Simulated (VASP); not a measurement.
# BeNi (Pm-3m) in VASP: single point with r2SCAN

Aim: the single point of BeNi with r2SCAN.

Everything below comes from runs of VASP 6.6.1. Logs are shortened: lines on timing, memory, paths and dates and some standing lists are left out, and cuts for length are marked.

**1. The cell of the first run**

It takes space group Pm-3m (No. 221, cubic). The conventional cell has a = 2.637 Å, b = 2.637 Å, c = 2.637 Å, α = 90.00°, β = 90.00°, γ = 90.00°. Within 3.0 Å of Ni (site symmetry m-3m) lie 8 Be at 2.28 Å and 6 Ni at 2.64 Å. Be (site symmetry m-3m) has 8 Ni at 2.28 Å and 6 Be at 2.64 Å within 3.0 Å.

**2. Single point, r2SCAN**

The input, POSCAR:

```
BeNi
1.0
    2.6369860000      0.0000000000      0.0000000000
    0.0000000000      2.6369860000      0.0000000000
    0.0000000000      0.0000000000      2.6369860000
Ni Be
1 1
Direct
    0.5000000000      0.5000000000      0.5000000000
    0.0000000000      0.0000000000      0.0000000000
```

The input, INCAR.step1:

```
  PREC = Accurate
  ENCUT = 660
  ISMEAR = -1
  SIGMA = 0.1
  LREAL = False
  LASPH = True
  NELM = 120
  NBANDS = 13
  GGA = PE
  ALGO = Normal
  EDIFF = 1E-5
  LWAVE = True
  LCHARG = False
  GGA_COMPAT = False
```

The input, INCAR.step2:

```
  PREC = Accurate
  ENCUT = 660
  EDIFF = 1E-6
  ISMEAR = -1
  SIGMA = 0.1
  LREAL = False
  LASPH = True
  NELM = 120
  ALGO = Normal
  ISIF = 2
  LWAVE = False
  LCHARG = False
  METAGGA = R2SCAN
  LMIXTAU = True
  NBANDS = 13
  ISTART = 1
  GGA_COMPAT = False
```

The input, KPOINTS:

```
Automatic mesh
0
Gamma
  13 13 13
```

Potentials or basis: VASP PAW PBE potentials, release 64 (Ni, Be).

Command:

```
> cat potpaw_PBE.64/Ni/POTCAR potpaw_PBE.64/Be/POTCAR > POTCAR
> cp INCAR.step1 INCAR
> mpirun -np 1 vasp_std > vasp.out
> cp INCAR.step2 INCAR
> mpirun -np 1 vasp_std > vasp.out
```

OUTCAR:

```text
PREC = Accurate
   ENCUT = 660
   EDIFF = 1E-6
   ISMEAR = -1
   LREAL = False
   LASPH = True
   NELM = 120
   ISIF = 2
   METAGGA = R2SCAN
   ISTART = 1

 ion  position               nearest neighbor table
   1  0.500  0.500  0.500-   2 2.28   2 2.28   2 2.28   2 2.28   2 2.28   2 2.28   2 2.28   2 2.28

   2  0.000  0.000  0.000-   1 2.28   1 2.28   1 2.28   1 2.28   1 2.28   1 2.28   1 2.28   1 2.28

  LATTYP: Found a simple cubic cell.
 ALAT       =     2.6369860000

  Lattice vectors:

 A1 = (   2.6369860000,   0.0000000000,   0.0000000000)
 A2 = (   0.0000000000,   2.6369860000,   0.0000000000)
 A3 = (   0.0000000000,   0.0000000000,   2.6369860000)

Analysis of symmetry for initial positions (statically):
=====================================================================
 Subroutine PRICEL returns:
 Original cell was already a primitive cell.

 Routine SETGRP: Setting up the symmetry group for a
 simple cubic supercell.

 Subroutine GETGRP returns: Found 48 space group operations
 (whereof 48 operations were pure point group operations)
 out of a pool of 48 trial point group operations.

The static configuration has the point symmetry O_h .

Analysis of symmetry for dynamics (positions and initial velocities):
=====================================================================
 Subroutine PRICEL returns:
 Original cell was already a primitive cell.

 Routine SETGRP: Setting up the symmetry group for a
 simple cubic supercell.

 Subroutine GETGRP returns: Found 48 space group operations
 (whereof 48 operations were pure point group operations)
 out of a pool of 48 trial point group operations.

The dynamic configuration has the point symmetry O_h .

 Subroutine INISYM returns: Found 48 space group operations
 (whereof 48 operations are pure point group operations),
 and found     1 'primitive' translations

----------------------------------------------------------------------------------------

                                     Primitive cell

  volume of cell :      18.3368

  direct lattice vectors                    reciprocal lattice vectors
     2.636986000  0.000000000  0.000000000     0.379220823  0.000000000  0.000000000
     0.000000000  2.636986000  0.000000000     0.000000000  0.379220823  0.000000000
     0.000000000  0.000000000  2.636986000     0.000000000  0.000000000  0.379220823

  length of vectors
     2.636986000  2.636986000  2.636986000     0.379220823  0.379220823  0.379220823

  position of ions in fractional coordinates (direct lattice)
     0.500000000  0.500000000  0.500000000
[... 88 lines left out ...]
   PSTRESS=    0.0 pullay stress
   NELECT =      12.0000    total number of electrons
   NUPDOWN=      -1.0000    fix difference up-down
   EMIN   =  10.00;   EMAX   =-10.00  energy-range for DOS
   EFERMI =   0.00;   METHOD = LEGACY
   ISMEAR =    -1;   SIGMA  =   0.10  broadening in eV -4-tet -1-fermi 0-gaus
   EFERMI_NEDOS =   21; number of points for ismear=-14 and -15
   IALGO  =     38    algorithm
   IMIX   =      4    mixing-type and parameters
     AMIX     =   0.40;   BMIX     =  1.00
     AMIX_MAG =   1.60;   BMIX_MAG =  1.00
  volume/ion in A,a.u.               =       9.17        61.87
  Fermi-wavevector in a.u.,A,eV,Ry     =   1.421327  2.685919 27.486098  2.020171
  Thomas-Fermi vector in A             =   2.542149
   LORBIT       =      0    0 simple, 1 ext, 2 COOP (PROOUT), +10 PAW based schemes
   METAGGA = R2SCAN    functional components
   LHFCALC =     F    Hartree Fock is set to
   AEXX    =    0.0000 exact exchange contribution
   IVDW    =     0    specifies the selected vdW correction
   LEPSILON=     F    determine dielectric tensor
   LRPA    =     F    only Hartree local field effects (RPA)
 non-spin polarized calculation
  energy-cutoff  :      660.00
  volume of cell :       18.34
 maximum number of plane-waves:       739
 NGX is ok and might be reduce to    24
   NGX = 11   NGY = 11   NGZ = 11

 number of electron      11.9999995 magnetization

 Free energy of the ion-electron system (eV)
  ---------------------------------------------------
  ext. energy  EPLUGINS =         0.00000000
  ---------------------------------------------------
  free energy    TOTEN  =       -17.20572282 eV

  energy without entropy =      -17.17568040  energy(sigma->0) =      -17.19070161

 E-fermi :   8.4364     XC(G=0): -13.2717

 val. band max:        8.3913560599   @ k =   0.4615   0.3077   0.0000
 cond. band min:       8.4579412779   @ k =   0.4615   0.4615   0.1538
 fundamental gap:      0.0665852180
 Fermi energy:         8.4364142302

 k-point     1 :       0.0000    0.0000    0.0000
  band No.  band energies     occupation
      1      -2.2717      2.00000
      2       4.9816      2.00000
      3       4.9816      2.00000
      4       7.0628      2.00000
      5       7.0628      2.00000
      6       7.0628      2.00000
      7      15.8028      0.00000
      8      15.8028      0.00000
      9      15.8028      0.00000
     10      22.7551      0.00000
     11      22.7551      0.00000
     12      29.4590      0.00000
     13      37.3897      0.00000
[... 354 lines left out ...]
  band No.  band energies     occupation
      1       2.2436      2.00000
      2       4.4582      2.00000
      3       5.7285      2.00000
      4       6.1560      2.00000
      5       6.4111      2.00000
      6       6.6418      2.00000
      7       9.0424      0.00466
      8      14.3346      0.00000
      9      18.0040      0.00000
     10      20.5360      0.00000
     11      27.4754      0.00000
     12      29.2609      0.00000
     13      29.4019      0.00000

 [... further k-points ...]

------------------------ aborting loop because EDIFF is reached ----------------------------------------

  FORCE on cell =-STRESS in cart. coord.  units (eV):
  Direction    XX          YY          ZZ          XY          YZ          ZX
  --------------------------------------------------------------------------------------
  -------------------------------------------------------------------------------------
  Total       -0.9911773     -0.9911773     -0.9911773     -0.0000000     -0.0000000     -0.0000000
  in kB      -86.6040988    -86.6040988    -86.6040988     -0.0000000     -0.0000000     -0.0000000
  external PRESSURE =     -86.6040988 kB  Pullay stress =       0.0000000 kB

 VOLUME and BASIS-vectors are now :
 -----------------------------------------------------------------------------
  energy-cutoff  :      660.00
  volume of cell :       18.34
      direct lattice vectors                 reciprocal lattice vectors
     2.636986000  0.000000000  0.000000000     0.379220823  0.000000000  0.000000000
     0.000000000  2.636986000  0.000000000     0.000000000  0.379220823  0.000000000
     0.000000000  0.000000000  2.636986000     0.000000000  0.000000000  0.379220823

 POSITION                                       TOTAL-FORCE (eV/Angst)
 -----------------------------------------------------------------------------------
      1.31849      1.31849      1.31849         0.000000      0.000000      0.000000
      0.00000      0.00000      0.00000         0.000000      0.000000      0.000000
 -----------------------------------------------------------------------------------
    total drift:                                0.000000     -0.000000     -0.000000

  FREE ENERGIE OF THE ION-ELECTRON SYSTEM (eV)
  ---------------------------------------------------
  free  energy   TOTEN  =       -17.2057228230 eV

  energy  without entropy=      -17.1756804043  energy(sigma->0) =      -17.19070161
```

Run time: 71 s. Hardware: 1 thread of Intel Xeon 8481C, shared host; peak memory 0.16 GiB.

What came out:

```yaml
Free_energy: -17.2057 eV
Pressure: -8.7 GPa
Band_gap_on_the_k_mesh: zero (bands 6 and 7 overlap by 4.68 eV)
```

Levels at points of the mesh, in eV from the Fermi level:
```csv
k point,band 2,band 3,band 4,band 5,band 6,band 7,band 8,band 9,band 10,band 11
"(0.00, 0.00, 0.00)",-3.45,-3.45,-1.37,-1.37,-1.37,7.37,7.37,7.37,14.32,14.32
```

Caveat: the cell stands under tension; the PAW data sets were made with another functional, which shifts forces and pressure a little.

The gap in the log of VASP goes by the Fermi energy; the results here count the filled bands.